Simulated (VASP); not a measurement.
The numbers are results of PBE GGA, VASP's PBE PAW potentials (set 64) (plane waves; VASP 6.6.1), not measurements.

A VASP calculation is set up with these files.

### KPOINTS
```
Automatic mesh
0
Gamma
8 8 1
0 0 0
```

### INCAR
```
SYSTEM=NiSi2(111) slab
PREC=Normal; ENCUT=400; LREAL=.False.
LASPH=.True.
EDIFF=1E-5; NELM=100; NELMIN=4
ALGO=Normal; LMAXMIX=4
ISMEAR=1; SIGMA=0.1
GGA=PE
IBRION=2; NSW=50; ISIF=2
EDIFFG=-0.03
LWAVE=.True.; LCHARG=.False.
DIPOL=0.5 0.5 0.5
LDIPOL=.True.; IDIPOL=3
```

File POSCAR:
```
NiSi2(111) slab
1
    3.8557693988    -0.0000000000    -0.0000000000
   -1.9278846994     3.3391941004     0.0000000000
    0.0000000000     0.0000000000    30.8600051047
Si Ni
10 5
Direct
  0.0000000000   0.0000000000   0.2704630000
  0.6666670000   0.3333330000   0.3724800000
  0.3333330000   0.6666670000   0.3214720000
  0.3333330000   0.6666670000   0.4744960000
  0.0000000000   0.0000000000   0.4234880000
  0.0000000000   0.0000000000   0.5765120000
  0.6666670000   0.3333330000   0.5255040000
  0.6666670000   0.3333330000   0.6785280000
  0.3333330000   0.6666670000   0.6275200000
  0.0000000000   0.0000000000   0.7295370000
  0.6666670000   0.3333330000   0.2959670000
  0.3333330000   0.6666670000   0.3979840000
  0.0000000000   0.0000000000   0.5000000000
  0.6666670000   0.3333330000   0.6020160000
  0.3333330000   0.6666670000   0.7040330000
```

POTCAR, in this order: Si Ni (PBE.64 set). Program: vasp_std.

What VASP printed:

File OSZICAR:
```
       N       E                     dE             d eps       ncg     rms          rms(c)
DAV:   1     0.554429498482E+03    0.55443E+03   -0.31619E+04  1088   0.124E+03
DAV:   2    -0.373672987031E+02   -0.59180E+03   -0.57385E+03  1186   0.320E+02
DAV:   3    -0.923984766943E+02   -0.55031E+02   -0.53119E+02  1270   0.123E+02
DAV:   4    -0.949836800110E+02   -0.25852E+01   -0.25618E+01  1464   0.253E+01
DAV:   5    -0.950720616835E+02   -0.88382E-01   -0.88310E-01  1570   0.410E+00    0.354E+01
DAV:   6    -0.118503413006E+03   -0.23431E+02   -0.39884E+02  1458   0.224E+02    0.573E+01
DAV:   7    -0.885788122070E+02    0.29925E+02   -0.85102E+01  1402   0.117E+02    0.181E+01
DAV:   8    -0.858022676710E+02    0.27765E+01   -0.48324E+01  1696   0.774E+01    0.113E+01
DAV:   9    -0.876967915957E+02   -0.18945E+01   -0.22904E+01  1704   0.730E+01    0.152E+01
DAV:  10    -0.850573230704E+02    0.26395E+01   -0.10335E+01  1696   0.546E+01    0.366E+00
DAV:  11    -0.851617418241E+02   -0.10442E+00   -0.19460E+00  1596   0.176E+01    0.308E+00
DAV:  12    -0.851391714317E+02    0.22570E-01   -0.25477E-01  1502   0.920E+00    0.193E+00
DAV:  13    -0.851387101908E+02    0.46124E-03   -0.39033E-02  1360   0.159E+00    0.142E+00
DAV:  14    -0.851380914518E+02    0.61874E-03   -0.66861E-02  1582   0.206E+00    0.986E-01
DAV:  15    -0.851263208656E+02    0.11771E-01   -0.59708E-02  1584   0.372E+00    0.604E-01
DAV:  16    -0.851265214717E+02   -0.20061E-03   -0.84466E-03  1428   0.806E-01    0.497E-01
DAV:  17    -0.851262434998E+02    0.27797E-03   -0.91038E-04  1416   0.297E-01    0.358E-01
DAV:  18    -0.851259194627E+02    0.32404E-03   -0.68363E-04  1648   0.219E-01    0.187E-01
DAV:  19    -0.851258622557E+02    0.57207E-04   -0.97742E-04  1588   0.324E-01    0.624E-02
DAV:  20    -0.851259701679E+02   -0.10791E-03   -0.22151E-04  1404   0.181E-01    0.107E-01
DAV:  21    -0.851261543224E+02   -0.18415E-03   -0.25352E-04  1440   0.130E-01    0.450E-02
DAV:  22    -0.851262348564E+02   -0.80534E-04   -0.32068E-05   960   0.431E-02    0.308E-02
DAV:  23    -0.851263448239E+02   -0.10997E-03   -0.16569E-05   792   0.475E-02    0.143E-02
DAV:  24    -0.851264049214E+02   -0.60097E-04   -0.23566E-05   866   0.298E-02    0.797E-03
DAV:  25    -0.851264160274E+02   -0.11106E-04   -0.54532E-06   622   0.207E-02    0.673E-03
DAV:  26    -0.851264320892E+02   -0.16062E-04   -0.20009E-06   648   0.882E-03    0.387E-03
DAV:  27    -0.851264492769E+02   -0.17188E-04   -0.26829E-06   714   0.157E-02    0.247E-03
DAV:  28    -0.851264552587E+02   -0.59818E-05   -0.79561E-07   616   0.818E-03
   1 F= -.85126455E+02 E0= -.85126522E+02  d E =-.851265E+02
       N       E                     dE             d eps       ncg     rms          rms(c)
DAV:   1    -0.851859844982E+02   -0.59535E-01   -0.13039E+00  1130   0.478E+00    0.388E-01
DAV:   2    -0.851946170727E+02   -0.86326E-02   -0.92895E-02  1368   0.204E+00    0.302E-01
DAV:   3    -0.851949927910E+02   -0.37572E-03   -0.85580E-03  1684   0.175E+00    0.322E-01
DAV:   4    -0.851944210071E+02    0.57178E-03   -0.53678E-03  1768   0.162E+00    0.176E-01
DAV:   5    -0.851948961454E+02   -0.47514E-03   -0.46813E-03  1760   0.120E+00    0.205E-01
DAV:   6    -0.851943671362E+02    0.52901E-03   -0.26777E-03  1744   0.107E+00    0.703E-02
DAV:   7    -0.851943159437E+02    0.51192E-04   -0.45114E-04  1648   0.305E-01    0.221E-02
DAV:   8    -0.851943193384E+02   -0.33947E-05   -0.13544E-04  1464   0.127E-01    0.177E-02
DAV:   9    -0.851943147591E+02    0.45793E-05   -0.20251E-05   848   0.676E-02
   2 F= -.85194315E+02 E0= -.85194231E+02  d E =-.678595E-01
       N       E                     dE             d eps       ncg     rms          rms(c)
DAV:   1    -0.852116253076E+02   -0.17306E-01   -0.15914E+00  1118   0.529E+00    0.440E-01
DAV:   2    -0.852222579617E+02   -0.10633E-01   -0.11531E-01  1376   0.222E+00    0.334E-01
DAV:   3    -0.852226585790E+02   -0.40062E-03   -0.94020E-03  1698   0.184E+00    0.347E-01
DAV:   4    -0.852220848451E+02    0.57373E-03   -0.64647E-03  1778   0.185E+00    0.199E-01
DAV:   5    -0.852224670323E+02   -0.38219E-03   -0.49608E-03  1808   0.128E+00    0.184E-01
DAV:   6    -0.852219629418E+02    0.50409E-03   -0.26951E-03  1672   0.106E+00    0.705E-02
DAV:   7    -0.852219196544E+02    0.43287E-04   -0.45004E-04  1568   0.284E-01    0.209E-02
DAV:   8    -0.852219218465E+02   -0.21921E-05   -0.18633E-04  1376   0.196E-01    0.212E-02
DAV:   9    -0.852219224375E+02   -0.59096E-06   -0.18104E-05   704   0.369E-02
   3 F= -.85221922E+02 E0= -.85222017E+02  d E =-.954672E-01
       N       E                     dE             d eps       ncg     rms          rms(c)
DAV:   1    -0.852301192265E+02   -0.81974E-02   -0.11893E+00  1080   0.446E+00    0.217E-01
DAV:   2    -0.852315527919E+02   -0.14336E-02   -0.18451E-02  1560   0.159E+00    0.231E-01
DAV:   3    -0.852313725527E+02    0.18024E-03   -0.94796E-03  1536   0.197E+00    0.201E-01
DAV:   4    -0.852310383341E+02    0.33422E-03   -0.17947E-03  1520   0.820E-01    0.875E-02
DAV:   5    -0.852310313160E+02    0.70181E-05   -0.74605E-04  1690   0.394E-01    0.835E-02
DAV:   6    -0.852310201281E+02    0.11188E-04   -0.49316E-04  1616   0.441E-01    0.552E-02
DAV:   7    -0.852309977525E+02    0.22376E-04   -0.27201E-04  1600   0.341E-01    0.322E-02
DAV:   8    -0.852309925357E+02    0.52168E-05   -0.73826E-05  1216   0.177E-01
   4 F= -.85230993E+02 E0= -.85231624E+02  d E =-.907010E-02
       N       E                     dE             d eps       ncg     rms          rms(c)
DAV:   1    -0.852328690080E+02   -0.18713E-02   -0.75476E-01  1080   0.355E+00    0.172E-01
DAV:   2    -0.852338373697E+02   -0.96836E-03   -0.12822E-02  1552   0.151E+00    0.210E-01
DAV:   3    -0.852335455177E+02    0.29185E-03   -0.68381E-03  1552   0.165E+00    0.144E-01
DAV:   4    -0.852334194923E+02    0.12603E-03   -0.10395E-03  1510   0.513E-01    0.712E-02
DAV:   5    -0.852334089658E+02    0.10526E-04   -0.41764E-04  1608   0.318E-01    0.645E-02
DAV:   6    -0.852334058534E+02    0.31123E-05   -0.31688E-04  1568   0.358E-01    0.448E-02
DAV:   7    -0.852333933268E+02    0.12527E-04   -0.20919E-04  1600   0.290E-01    0.296E-02
DAV:   8    -0.852333851228E+02    0.82040E-05   -0.56173E-05  1168   0.153E-01
   5 F= -.85233385E+02 E0= -.85234439E+02  d E =-.114627E-01
       N       E                     dE             d eps       ncg     rms          rms(c)
DAV:   1    -0.852341417235E+02   -0.74840E-03   -0.23729E-01  1080   0.193E+00    0.924E-02
DAV:   2    -0.852344282218E+02   -0.28650E-03   -0.35874E-03  1720   0.844E-01    0.139E-01
DAV:   3    -0.852342858789E+02    0.14234E-03   -0.18506E-03  1576   0.850E-01    0.572E-02
DAV:   4    -0.852342791685E+02    0.67104E-05   -0.25370E-04  1544   0.256E-01    0.428E-02
DAV:   5    -0.852342811364E+02   -0.19679E-05   -0.18289E-04  1440   0.274E-01    0.374E-02
DAV:   6    -0.852342788230E+02    0.23134E-05   -0.11979E-04  1376   0.232E-01    0.256E-02
DAV:   7    -0.852342728461E+02    0.59769E-05   -0.32009E-05   852   0.107E-01
   6 F= -.85234273E+02 E0= -.85235219E+02  d E =-.887723E-03
```

### OUTCAR
```
------------------------ aborting loop because EDIFF is reached ----------------------------------------
  FORCE on cell =-STRESS in cart. coord.  units (eV):
  Direction    XX          YY          ZZ          XY          YZ          ZX
  --------------------------------------------------------------------------------------
  Total       -4.1170438     -4.1170435     -1.1845453      0.0000000      0.0000000      0.0000000
  in kB      -16.6015013    -16.6014998     -4.7765413      0.0000000      0.0000000      0.0000000
  external PRESSURE =     -12.6598475 kB  Pullay stress =       0.0000000 kB
  volume of cell :      397.33
      direct lattice vectors                 reciprocal lattice vectors
     3.855769399  0.000000000  0.000000000     0.259351610  0.149736728  0.000000000
    -1.927884699  3.339194100  0.000000000     0.000000000  0.299473457  0.000000000
     0.000000000  0.000000000 30.860005105     0.000000000  0.000000000  0.032404402
 POSITION                                       TOTAL-FORCE (eV/Angst)
 -----------------------------------------------------------------------------------
     -1.92788      3.33919      8.44002        -0.000000      0.000000      0.018410
      1.92789      1.11306     11.47181         0.000000      0.000000      0.005193
     -0.00000      2.22613      9.87009         0.000000     -0.000000      0.020529
     -0.00000      2.22613     14.62552         0.000000     -0.000000      0.003832
      0.00000      0.00000     13.06793        -0.000000      0.000000      0.001353
      0.00000      0.00000     17.79208         0.000000     -0.000000     -0.001353
      1.92789      1.11306     16.23448        -0.000000      0.000000     -0.003832
      1.92789      1.11306     20.98992         0.000000      0.000000     -0.020529
     -0.00000      2.22613     19.38819         0.000000     -0.000000     -0.005193
      0.00000      0.00000     22.41998         0.000000     -0.000000     -0.018410
      1.92789      1.11306      9.14694         0.000000     -0.000000      0.027663
     -0.00000      2.22613     12.25218        -0.000000      0.000000      0.009676
      0.00000      0.00000     15.43000         0.000000      0.000000     -0.000000
      1.92789      1.11306     18.60782         0.000000     -0.000000     -0.009676
     -0.00000      2.22613     21.71307        -0.000000      0.000000     -0.027663
 -----------------------------------------------------------------------------------
    total drift:                                0.000000     -0.000000      0.000000
  FREE ENERGIE OF THE ION-ELECTRON SYSTEM (eV)
  ---------------------------------------------------
  free  energy   TOTEN  =       -85.2342728461 eV

  energy  without entropy=      -85.2371115070  energy(sigma->0) =      -85.23521907

 reached required accuracy - stopping structural energy minimisation
```
(Selected blocks of OUTCAR.)

**CONTCAR**
```
NiSi2(111) slab
   1.00000000000000
     3.8557693988000001    0.0000000000000000    0.0000000000000000
    -1.9278846994000001    3.3391941003999999    0.0000000000000000
     0.0000000000000000    0.0000000000000000   30.8600051047000008
  Si              Ni
    10     5
Direct
     0.0000000000000000    1.0000000000000000    0.2734938594612059
     0.6666669999999968    0.3333330000000032    0.3717371605597843
     0.3333330000000032    0.6666669999999968    0.3198343179751536
     0.3333330000000032    0.6666669999999968    0.4739313036456184
     0.0000000000000000    0.0000000000000000    0.4234584103228436
     0.0000000000000000    0.0000000000000000    0.5765415896771562
     0.6666669999999968    0.3333330000000032    0.5260686963543818
     0.6666669999999968    0.3333330000000032    0.6801656820248464
     0.3333330000000032    0.6666669999999968    0.6282628394402157
     0.0000000000000000    0.0000000000000000    0.7265061405387941
     0.6666669999999968    0.3333330000000032    0.2964010704624773
     0.3333330000000032    0.6666669999999968    0.3970246870112919
     0.0000000000000000    0.0000000000000000    0.5000000000000000
     0.6666669999999968    0.3333330000000032    0.6029753129887081
     0.3333330000000032    0.6666669999999968    0.7035989295375227
```

OUTCAR:
```
 val. band max:        2.8126714240   @ k =   0.2500   0.0000   0.0000

 cond. band min:       2.9180307014   @ k =   0.2500   0.2500   0.0000


 Fermi energy:         2.8239439381

 k-point     1 :       0.0000    0.0000    0.0000
  band No.  band energies     occupation
      1     -10.5611      2.00000
      2     -10.1856      2.00000
      3      -9.5704      2.00000
      4      -8.7404      2.00000
      5      -7.7680      2.00000
      6      -6.1504      2.00000
      7      -4.8094      2.00000
      8      -3.5668      2.00000
      9      -2.6052      2.00000
     10      -2.0762      2.00000
     11      -2.0762      2.00000
     12      -1.9559      2.00000
     13      -1.9559      2.00000
     14      -1.7935      2.00000
     15      -1.7935      2.00000
     16      -1.6930      2.00000
     17      -1.6930      2.00000
     18      -1.6762      2.00000
     19      -1.6762      2.00000
     20      -0.9143      2.00000
     21      -0.8916      2.00000
     22      -0.5198      2.00000
     23      -0.5195      2.00000
     24      -0.5195      2.00000
     25      -0.5178      2.00000
     26      -0.5178      2.00000
     27      -0.4275      2.00000
     28      -0.4275      2.00000
     29      -0.1044      2.00000
     30      -0.1044      2.00000
     31      -0.0720      2.00000
     32      -0.0720      2.00000
     33       0.1306      2.00000
     34       1.1618      2.00000
     35       1.8014      2.00000
     36       1.8014      2.00000
     37       2.1577      2.00000
     38       2.4446      2.00000
     39       2.4446      2.00000
     40       3.1411     -0.00007
     41       3.1411     -0.00007
     42       3.4067     -0.00000
     43       3.6680     -0.00000
     44       3.8455     -0.00000
     45       3.8455     -0.00000
     46       4.1803     -0.00000
     47       4.2545     -0.00000
     48       4.5627     -0.00000
     49       4.6683     -0.00000
     50       4.6683     -0.00000
     51       4.7196     -0.00000
...
```

The cell is a thin slab with vacuum, built from NiSi2 (fluorite): (111) face. The run is not spin-polarised, so no magnetic state was tried.
